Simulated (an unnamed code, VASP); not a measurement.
# SiTe2: VASP beside the unnamed code, part 2 of 2

One calculation is typed for both programs; each brings its own data sets. How far apart do they land? The cell is taken from a series of runs on this material, whose earlier steps may have relaxed, scaled, displaced or heated it; both programs get it as it stands.

VASP 6.6.1 and the unnamed code.

So far: The starting structure; the unnamed code: zone-centre phonons, PBE.

## 3. VASP: zone-centre phonons, PBE

Level of this step: PBE; plane waves and PAW (Si, Te) (VASP).

The same cell, functional, mesh and smearing now go to VASP, with its own data sets.

Lines of VASP's logs that name or quote its potential files are left out.

The input, INCAR:

```
SYSTEM = SiTe2
PREC = Accurate
ENCUT = 500
EDIFF = 1E-08
NELM = 120
ISMEAR = 1
SIGMA = 0.2
LREAL = .FALSE.
ALGO = Normal
GGA = PE
NBANDS = 14
LORBIT = 11
LWAVE = .FALSE.
LCHARG = .FALSE.
ISIF = 2
IBRION = 8
LASPH = .TRUE.
GGA_COMPAT = .FALSE.
NELMDL = -8
KPAR = 2
```

The input, POSCAR:

```
SiTe2
1.0
    3.5780412400      0.0000000000      0.0000000000
   -1.7890206200      3.0986746096      0.0000000000
    0.0000000000      0.0000000000     31.0000000000
Si Te
1 2
Direct
    0.3333333333      0.6666666667      0.3225806452
    0.6666666666      0.3333333334      0.3839858092
    0.6666666666      0.3333333334      0.2611754812
```

The input, KPOINTS:

```
Automatic mesh
0
Gamma
15 15 1
0 0 0
```

Potentials, in the order of the species: Si and Te (PBE family, release 64).

Started as:

```
mpirun -np 2 vasp_std
```

Numbers of over 12 decimals in the logs are rounded to 6 here.

Log:

```text
[banner, memory and clock lines left out]
running    2 mpi-ranks, on    1 nodes
 distrk:  each k-point on    1 cores,    2 groups
 distr:  one band on    1 cores,    1 groups

 POSCAR found type information on POSCAR SiTe
 POSCAR found :  2 types and       3 ions
 LDA part: xc-table for (Slater+PW92), standard interpolation
 POSCAR, INCAR and KPOINTS ok, starting setup
 FFT: planning ... GRIDC
 FFT: planning ... GRID_SOFT
 FFT: planning ... GRID
 WAVECAR not read
 entering main loop
       N       E                     dE             d eps       ncg     rms          rms(c)
DAV:   1     0.101744091001E+03    0.10174E+03   -0.43211E+03   756   0.738E+02
DAV:   2    -0.866487471744E+00   -0.10261E+03   -0.93891E+02  1218   0.124E+02
DAV:   3    -0.106262036450E+02   -0.97597E+01   -0.95956E+01  1026   0.468E+01
DAV:   4    -0.109063470680E+02   -0.28014E+00   -0.27882E+00  1020   0.982E+00
DAV:   5    -0.109166552177E+02   -0.10308E-01   -0.10304E-01  1166   0.198E+00
DAV:   6    -0.109168690544E+02   -0.21384E-03   -0.21383E-03  1112   0.213E-01
DAV:   7    -0.109168739774E+02   -0.49230E-05   -0.49229E-05  1202   0.339E-02
DAV:   8    -0.109168741234E+02   -0.14597E-06   -0.14569E-06  1120   0.421E-03    0.859E+00
DAV:   9    -0.108334883751E+02    0.83386E-01   -0.10689E-01   948   0.241E+00    0.475E+00
DAV:  10    -0.108226524655E+02    0.10836E-01   -0.44625E-02  1042   0.120E+00    0.706E-01
DAV:  11    -0.108222894645E+02    0.36300E-03   -0.31998E-03  1052   0.356E-01    0.284E-01
DAV:  12    -0.108218535490E+02    0.43592E-03   -0.61555E-04  1038   0.144E-01    0.102E-01
DAV:  13    -0.108217977672E+02    0.55782E-04   -0.61581E-05  1056   0.507E-02    0.196E-02
DAV:  14    -0.108217914763E+02    0.62910E-05   -0.59250E-05   990   0.342E-02    0.273E-02
[...]
DAV:  21    -0.108221026416E+02   -0.59670E-05   -0.14255E-07   960   0.104E-03    0.391E-04
DAV:  22    -0.108221046272E+02   -0.19856E-05   -0.28895E-08   954   0.537E-04    0.148E-04
DAV:  23    -0.108221065403E+02   -0.19131E-05   -0.34047E-08   884   0.497E-04    0.293E-04
DAV:  24    -0.108221070516E+02   -0.51130E-06   -0.25097E-09   736   0.168E-04    0.162E-04
DAV:  25    -0.108221073744E+02   -0.32277E-06   -0.24244E-09   640   0.160E-04    0.744E-05
DAV:  26    -0.108221074340E+02   -0.59569E-07    0.27692E-10   706   0.615E-05    0.783E-05
DAV:  27    -0.108221074567E+02   -0.22685E-07    0.51256E-10   624   0.300E-05    0.382E-05
DAV:  28    -0.108221074640E+02   -0.73022E-08    0.56284E-10   662   0.185E-05
   1 F= -.10822107E+02 E0= -.10821390E+02  d E =-.215352E-02
 Linear response reoptimize wavefunctions to high precision
DAV:   1    -0.108221074645E+02   -0.54661E-09    0.59837E-10   680   0.783E-06
DAV:   2    -0.108221074645E+02    0.58662E-10    0.59956E-10   642   0.402E-06
 Linear response DOF=           4
 Linear response progress:
  Degree of freedom:   1/  4
       N       E                     dE             d eps       ncg     rms          rms(c)
RMM:   1    -0.161164548880E-01   -0.16116E-01    0.47634E-03  7289   0.723E-01
RMM:   2    -0.145946725835E-01    0.15218E-02   -0.98001E-04  5026   0.173E-01    0.643E-02
RMM:   3    -0.145913730300E-01    0.32996E-05   -0.44350E-05  5001   0.412E-02    0.366E-02
RMM:   4    -0.146107650140E-01   -0.19392E-04   -0.16709E-05  5152   0.250E-02    0.451E-03
RMM:   5    -0.146028643495E-01    0.79007E-05   -0.92625E-07  5447   0.650E-03    0.172E-03
RMM:   6    -0.145976400333E-01    0.52243E-05   -0.78358E-08  5507   0.158E-03    0.589E-04
RMM:   7    -0.145978729955E-01   -0.23296E-06   -0.13811E-08  5548   0.579E-04    0.131E-04
RMM:   8    -0.145985085693E-01   -0.63557E-06   -0.17168E-08  5665   0.189E-04    0.336E-05
RMM:   9    -0.145984013395E-01    0.10723E-06    0.10563E-09  5653   0.653E-05    0.133E-05
RMM:  10    -0.145983620310E-01    0.39309E-07   -0.16132E-09  5870   0.193E-05    0.275E-06
RMM:  11    -0.145983665695E-01   -0.45386E-08   -0.23332E-09  5503   0.885E-06    0.598E-07
 first order change of Fermi-energy   0.99972E-05
 force on displaced ion       1 direction 1 :  -2.054   0.000   0.000
 Linear response progress:
  Degree of freedom:   2/  4
       N       E                     dE             d eps       ncg     rms          rms(c)
RMM:   1    -0.348603622275E-01   -0.34860E-01    0.49578E-02  1890   0.941E-01
RMM:   2    -0.323301610157E-01    0.25302E-02   -0.22498E-03  1224   0.282E-01    0.162E-01
RMM:   3    -0.323715551692E-01   -0.41394E-04   -0.17060E-04  1231   0.754E-02    0.774E-02
RMM:   4    -0.324328050769E-01   -0.61250E-04   -0.40594E-05  1339   0.297E-02    0.276E-02
RMM:   5    -0.324097553150E-01    0.23050E-04   -0.15977E-05  1300   0.155E-02    0.105E-02
RMM:   6    -0.324183681337E-01   -0.86128E-05   -0.20389E-06  1304   0.772E-03    0.450E-03
RMM:   7    -0.324156116380E-01    0.27565E-05   -0.35129E-07  1333   0.209E-03    0.589E-04
RMM:   8    -0.324174639629E-01   -0.18523E-05   -0.47313E-08  1356   0.976E-04    0.252E-04
RMM:   9    -0.324178012486E-01   -0.33729E-06   -0.15348E-09  1376   0.424E-04    0.154E-04
RMM:  10    -0.324172961764E-01    0.50507E-06    0.50048E-08  1318   0.440E-04    0.735E-05
RMM:  11    -0.324173497099E-01   -0.53534E-07    0.10261E-07  1415   0.324E-04    0.489E-05
RMM:  12    -0.324173427664E-01    0.69436E-08    0.21642E-07  1402   0.259E-04    0.282E-05
RMM:  13    -0.324172823128E-01    0.60454E-07    0.16471E-07  1466   0.126E-04    0.188E-05
RMM:  14    -0.324172883019E-01   -0.59891E-08    0.43356E-08  1463   0.136E-04    0.104E-05
 first order change of Fermi-energy  -0.38354E-04
 force on displaced ion       1 direction 3 :  -0.000  -0.000  -2.272
 Linear response progress:
  Degree of freedom:   3/  4
       N       E                     dE             d eps       ncg     rms          rms(c)
RMM:   1    -0.377043826084E-01   -0.37704E-01    0.26547E-02  7454   0.967E-01
RMM:   2    -0.372534031364E-01    0.45098E-03   -0.16451E-03  5132   0.253E-01    0.443E-02
RMM:   3    -0.372662490492E-01   -0.12846E-04   -0.98514E-05  5117   0.574E-02    0.335E-02
RMM:   4    -0.372623849370E-01    0.38641E-05   -0.96829E-06  5426   0.183E-02    0.195E-02
RMM:   5    -0.372630553126E-01   -0.67038E-06   -0.32189E-06  5231   0.112E-02    0.205E-03
RMM:   6    -0.372586060966E-01    0.44492E-05   -0.34598E-07  5660   0.282E-03    0.823E-04
RMM:   7    -0.372558706060E-01    0.27355E-05   -0.10944E-07  5585   0.753E-04    0.351E-04
RMM:   8    -0.372554653973E-01    0.40521E-06   -0.12950E-07  5616   0.260E-04    0.211E-04
RMM:   9    -0.372556340918E-01   -0.16869E-06   -0.61103E-08  5714   0.117E-04    0.563E-05
RMM:  10    -0.372557856402E-01   -0.15155E-06   -0.85999E-09  5870   0.448E-05    0.121E-05
RMM:  11    -0.372557979530E-01   -0.12313E-07    0.15872E-08  5709   0.174E-05    0.291E-06
RMM:  12    -0.372558020845E-01   -0.41316E-08   -0.24779E-09  5970   0.519E-06    0.825E-07
 first order change of Fermi-energy   0.11288E-04
 force on displaced ion       2 direction 1 :  -1.162  -0.000   0.000
 Linear response progress:
  Degree of freedom:   4/  4
       N       E                     dE             d eps       ncg     rms          rms(c)
RMM:   1    -0.843519091268E-01   -0.84352E-01    0.57065E-02  1741   0.108E+00
RMM:   2    -0.833915121381E-01    0.96040E-03   -0.26942E-03  1228   0.309E-01    0.874E-02
RMM:   3    -0.833753642092E-01    0.16148E-04   -0.21263E-04  1261   0.832E-02    0.632E-02
RMM:   4    -0.833569037643E-01    0.18460E-04   -0.46744E-05  1316   0.340E-02    0.286E-02
RMM:   5    -0.833466032397E-01    0.10301E-04   -0.16351E-05  1333   0.179E-02    0.121E-02
RMM:   6    -0.833428383477E-01    0.37649E-05   -0.31904E-06  1305   0.715E-03    0.860E-03
RMM:   7    -0.833459291966E-01   -0.30908E-05   -0.35276E-07  1324   0.337E-03    0.115E-03
RMM:   8    -0.833460818546E-01   -0.15266E-06   -0.31573E-08  1332   0.950E-04    0.600E-04
RMM:   9    -0.833472341624E-01   -0.11523E-05   -0.34828E-08  1385   0.643E-04    0.326E-04
RMM:  10    -0.833477593317E-01   -0.52517E-06   -0.10397E-08  1406   0.249E-04    0.187E-04
RMM:  11    -0.833496911779E-01   -0.19318E-05   -0.65862E-08  1360   0.624E-04    0.168E-04
RMM:  12    -0.833497418988E-01   -0.50721E-07    0.17013E-09  1425   0.124E-04    0.123E-04
RMM:  13    -0.833501642748E-01   -0.42238E-06   -0.39770E-09  1407   0.210E-04    0.432E-05
RMM:  14    -0.833503152886E-01   -0.15101E-06   -0.14109E-08  1486   0.132E-04    0.320E-05
RMM:  15    -0.833502930240E-01    0.22265E-07   -0.51642E-08  1464   0.120E-04    0.246E-05
RMM:  16    -0.833503184447E-01   -0.25421E-07   -0.54468E-08  1473   0.304E-05    0.129E-05
RMM:  17    -0.833503543051E-01   -0.35860E-07    0.11387E-08  1450   0.376E-05    0.542E-06
RMM:  18    -0.833503640191E-01   -0.97140E-08    0.75089E-09  1329   0.104E-05    0.261E-06
 first order change of Fermi-energy   0.71125E+00
 force on displaced ion       2 direction 3 :  -0.000  -0.000  -3.458
 Linear response finished
```

Hardware: 2 MPI ranks of Intel Xeon 6975P-C (Granite Rapids), shared host.

OUTCAR, selected parts (step 3):

```text
ion  position               nearest neighbor table
   1  0.333  0.667  0.323-   2 2.81   3 2.81   2 2.81   3 2.81   2 2.81   3 2.81
   2  0.667  0.333  0.384-   1 2.81   1 2.81   1 2.81
   3  0.667  0.333  0.261-   1 2.81   1 2.81   1 2.81

  LATTYP: Found a hexagonal cell.
 ALAT       =     3.5780412400
 C/A-ratio  =     8.6639582723

 Subroutine GETGRP returns: Found 12 space group operations
 (whereof  6 operations were pure point group operations)

The static configuration has the point symmetry C_3v.
 The point group associated with its full space group is D_3h.

 Found     27 irreducible k-points:

   k-points           NKPTS =     27   k-points in BZ     NKDIM =     27   number of bands    NBANDS=     14

   dimension x,y,z NGX =    28 NGY =   28 NGZ =  240
   dimension x,y,z NGXF=    56 NGYF=   56 NGZF=  480

   ENCUT  =  500.0 eV  36.75 Ry    6.06 a.u.   6.52  6.52 56.52*2*pi/ulx,y,z

   NELECT =      16.0000    total number of electrons

 k-points in reciprocal lattice and weights: Automatic mesh
   0.00000000  0.00000000  0.00000000       0.004
   0.06666667  0.00000000  0.00000000       0.027
   0.13333333  0.00000000  0.00000000       0.027
   0.20000000  0.00000000  0.00000000       0.027
   0.26666667  0.00000000  0.00000000       0.027
   0.33333333  0.00000000  0.00000000       0.027
   0.40000000  0.00000000  0.00000000       0.027
   0.46666667  0.00000000  0.00000000       0.027
   0.06666667  0.06666667  0.00000000       0.027
[...]
0.33333333  0.26666667  0.00000000       0.053
   0.33333333  0.33333333  0.00000000       0.009

 average (electrostatic) potential at core
       1 -92.0426       2 -96.6463       3 -96.6463

  Total       -0.0087444     -0.0087444      0.0181125     -0.0000000      0.0000000      0.0000000
  in kB       -0.0407621     -0.0407621      0.0844320     -0.0000000      0.0000000      0.0000000
  external PRESSURE =       0.0009693 kB  Pullay stress =       0.0000000 kB

  energy-cutoff  :      500.00
  volume of cell :      343.70
      direct lattice vectors                 reciprocal lattice vectors
     3.578041240  0.000000000  0.000000000     0.279482525  0.161359311  0.000000000
    -1.789020620  3.098674610  0.000000000     0.000000000  0.322718622  0.000000000
     0.000000000  0.000000000 31.000000000     0.000000000  0.000000000  0.032258065

 POSITION                                       TOTAL-FORCE (eV/Angst)
 -----------------------------------------------------------------------------------
     -0.00000      2.06578     10.00000        -0.000000      0.000000      0.000000
      1.78902      1.03289     11.90356         0.000000     -0.000000      0.006139
      1.78902      1.03289      8.09644        -0.000000      0.000000     -0.006139
 -----------------------------------------------------------------------------------
    total drift:                                0.000000     -0.000000      0.000005

 Eigenvectors and eigenvalues of the dynamical matrix
 ----------------------------------------------------

   1 f  =    4.685642 THz    29.440757 2PiTHz  156.296195 cm-1    19.378250 meV
             X         Y         Z           dx          dy          dz
     -0.000000  2.065783 10.000000    -0.000000   -0.000000   -0.949045
      1.789021  1.032892 11.903560     0.000000    0.000000    0.222838
      1.789021  1.032892  8.096440     0.000000    0.000000    0.222838

   2 f  =    4.454369 THz    27.987628 2PiTHz  148.581769 cm-1    18.421783 meV
             X         Y         Z           dx          dy          dz
     -0.000000  2.065783 10.000000     0.949100    0.000016   -0.000000
      1.789021  1.032892 11.903560    -0.222720   -0.000004   -0.000000
      1.789021  1.032892  8.096440    -0.222720   -0.000004    0.000000

   3 f  =    4.454369 THz    27.987628 2PiTHz  148.581769 cm-1    18.421783 meV
             X         Y         Z           dx          dy          dz
     -0.000000  2.065783 10.000000    -0.000016    0.949100   -0.000000
      1.789021  1.032892 11.903560     0.000004   -0.222720    0.000000
      1.789021  1.032892  8.096440     0.000004   -0.222720    0.000000

   4 f  =    3.326667 THz    20.902066 2PiTHz  110.965670 cm-1    13.757983 meV
             X         Y         Z           dx          dy          dz
     -0.000000  2.065783 10.000000     0.000000   -0.000000    0.000000
      1.789021  1.032892 11.903560    -0.000000    0.000000    0.707107
      1.789021  1.032892  8.096440     0.000000   -0.000000   -0.707107

   5 f  =    1.576153 THz     9.903261 2PiTHz   52.574801 cm-1     6.518442 meV
             X         Y         Z           dx          dy          dz
     -0.000000  2.065783 10.000000     0.000000    0.000000   -0.000000
      1.789021  1.032892 11.903560     0.707107   -0.000025   -0.000000
      1.789021  1.032892  8.096440    -0.707107    0.000025   -0.000000

   6 f  =    1.576153 THz     9.903261 2PiTHz   52.574801 cm-1     6.518442 meV
             X         Y         Z           dx          dy          dz
     -0.000000  2.065783 10.000000     0.000000   -0.000000    0.000000
      1.789021  1.032892 11.903560     0.000025    0.707107    0.000000
      1.789021  1.032892  8.096440    -0.000025   -0.707107    0.000000

   7 f/i=    0.000507 THz     0.003187 2PiTHz    0.016920 cm-1     0.002098 meV
             X         Y         Z           dx          dy          dz
     -0.000000  2.065783 10.000000     0.213952   -0.231156    0.000000
      1.789021  1.032892 11.903560     0.455867   -0.492525    0.000000
      1.789021  1.032892  8.096440     0.455867   -0.492525    0.000000

   8 f/i=    0.000507 THz     0.003187 2PiTHz    0.016920 cm-1     0.002098 meV
             X         Y         Z           dx          dy          dz
     -0.000000  2.065783 10.000000    -0.231156   -0.213952   -0.000000
      1.789021  1.032892 11.903560    -0.492525   -0.455867   -0.000000
      1.789021  1.032892  8.096440    -0.492525   -0.455867   -0.000000

   9 f/i=    0.001360 THz     0.008543 2PiTHz    0.045355 cm-1     0.005623 meV
             X         Y         Z           dx          dy          dz
     -0.000000  2.065783 10.000000    -0.000000    0.000000    0.315141
      1.789021  1.032892 11.903560    -0.000000    0.000000    0.671076
      1.789021  1.032892  8.096440    -0.000000    0.000000    0.671076

 ELASTIC MODULI CONTR FROM IONIC RELAXATION (kBar)
 Direction    XX          YY          ZZ          XY          YZ          ZX
 --------------------------------------------------------------------------------
 XX         -49.0101     -4.7617    -72.2968      0.0000      0.0000      0.0000
 YY          -4.7617    -49.0101    -72.2968     -0.0000     -0.0000     -0.0000
 ZZ         -72.2968    -72.2968   -194.4080     -0.0000      0.0000     -0.0000
 XY           0.0000     -0.0000     -0.0000    -22.1242     -0.0000      0.0000
 YZ           0.0000     -0.0000      0.0000     -0.0000     -2.1211     -0.0000
 ZX           0.0000     -0.0000     -0.0000      0.0000     -0.0000    -79.1966
 --------------------------------------------------------------------------------
```

## 4. Side by side

Known differences besides the potentials themselves: the unnamed code cuts the interaction across the vacuum, VASP repeats the sheet without a dipole correction; the data sets hold 36 valence electrons in the unnamed code (on its PAW soft_1 files) and 16 in VASP; the cutoff is 420 eV in the unnamed code and 500 eV in VASP. Total energies have different zeros and are not compared.

The two programs side by side:

```csv
quantity,unnamed code,VASP,difference
optical mode 1 to 2 (cm⁻¹),51.9,52.6,-1.26 %
optical mode 3 (cm⁻¹),110.3,111.0,-0.63 %
optical mode 4 to 5 (cm⁻¹),147.2,148.6,-0.93 %
optical mode 6 (cm⁻¹),154.0,156.3,-1.45 %
```

Modes are paired by rising frequency, not by their patterns, so a pair may set unlike modes beside each other; they are those without the splitting of longitudinal modes. Where the cell holds vacuum, a pressure given here is an average over it and none of the material.

## 5. What came out

```
r.m.s. difference of the optical zone-centre modes, each program's sorted by frequency (zone-centre phonons, PBE) : 1.3 cm⁻¹
difference in optical mode 6 (zone-centre phonons, PBE)                                                           : -1.4 %
```

The r.m.s. difference of the optical zone-centre modes, each program's sorted by frequency is 1.3 cm⁻¹ (zone-centre phonons, PBE). The data sets hold unlike numbers of valence electrons (36 in the unnamed code and 16 in VASP), so part of the differences may come from the potentials. Among the rows given in per cent, the largest difference of the zone-centre phonons, PBE pair is in optical mode 6, -1.4 %. Such differences can come from data sets, numerical settings and the points named under the comparisons, not from the functional's error against experiment.

[Lines on the potential files, build, host, timing and source positions are cut from VASP's logs without a mark.]

[Logs are printed without paths, hosts, clocks, repeated set-up lines and the standing remarks that a program may print on its own settings, such as how far it seeks lower states.]

[Hosts, paths, dates, database ids (printed as entryN), source tags and the programs' standing remarks are cut or masked in the printed files.]

[VASP runs that did not converge can be left out without a line of their own.]
